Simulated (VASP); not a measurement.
**CsRe: band structure with BLYP**

The system is CsRe.

```
Cs Re
1.0
     0.00000    3.42230    3.42230
     3.42230    0.00000    3.42230
     3.42230    3.42230    0.00000
Cs Re
1 1
Direct
  0.25000 0.25000 0.25000
  0.50000 0.50000 0.50000
```

The cell was built by a generator and needn't be a form met in nature.

```json
{"Program": "VASP 6.6.1", "Task": "band structure", "Functional": "BLYP", "Potentials or basis": "VASP PAW PBE potentials, release 64 (Cs_sv, Re)", "Cutoff": "520 eV", "k mesh": "7 × 7 × 7", "Occupations": "fermi-dirac, width 0.05 eV", "Spin": "no spin polarisation", "Further INCAR settings": "ALGO = Normal; EDIFF = 1e-07; NBANDS = 15"}
```

```json
{
  "Pressure": "2.2 GPa",
  "Band gap along the path": "none (metal or under the smearing width)"
}
```

Levels at the corners of the path, in eV from the Fermi level:
```
point  band 5  band 6  band 7  band 8  band 9  band 10  band 11  band 12
    Γ   -2.24   -0.63   -0.63    0.48    0.48     0.48     3.43     3.43
    X   -1.05   -0.95   -0.17   -0.17   -0.14     0.87     2.10     5.18
    X   -1.05   -0.95   -0.17   -0.17   -0.14     0.87     2.10     5.18
    W   -1.03   -0.91   -0.42   -0.06    0.28     0.54     3.12     3.50
    W   -1.03   -0.91   -0.42   -0.06    0.28     0.54     3.12     3.50
    K   -1.08   -0.76   -0.48   -0.03    0.12     0.56     2.63     4.55
    K   -1.08   -0.76   -0.48   -0.03    0.12     0.56     2.63     4.55
    Γ   -2.24   -0.63   -0.63    0.48    0.48     0.48     3.43     3.43
    Γ   -2.24   -0.63   -0.63    0.48    0.48     0.48     3.43     3.43
    L   -0.66   -0.50   -0.50   -0.48    0.04     0.04     2.95     4.24
    L   -0.66   -0.50   -0.50   -0.48    0.04     0.04     2.95     4.24
    U   -1.08   -0.76   -0.48   -0.03    0.12     0.56     2.63     4.55
    U   -1.08   -0.76   -0.48   -0.03    0.12     0.56     2.63     4.55
    W   -1.03   -0.91   -0.42   -0.06    0.28     0.54     3.12     3.50
    W   -1.03   -0.91   -0.42   -0.06    0.28     0.54     3.12     3.50
    L   -0.66   -0.50   -0.50   -0.48    0.04     0.04     2.95     4.24
    L   -0.66   -0.50   -0.50   -0.48    0.04     0.04     2.95     4.24
    K   -1.08   -0.76   -0.48   -0.03    0.12     0.56     2.63     4.55
    U   -1.08   -0.76   -0.48   -0.03    0.12     0.56     2.63     4.55
    X   -1.05   -0.95   -0.17   -0.17   -0.14     0.87     2.10     5.18
```

Wall time 110 s on 1 thread of Intel(R) Xeon(R) Platinum 8259CL CPU @ 2.50GHz (Skylake/Cascade Lake), with other jobs on the host, peak memory 0.23 GiB.

Caveat: the PAW data sets were made with another functional, which shifts forces and pressure a little; spin-orbit coupling is left out, which moves the levels of the heavy elements.
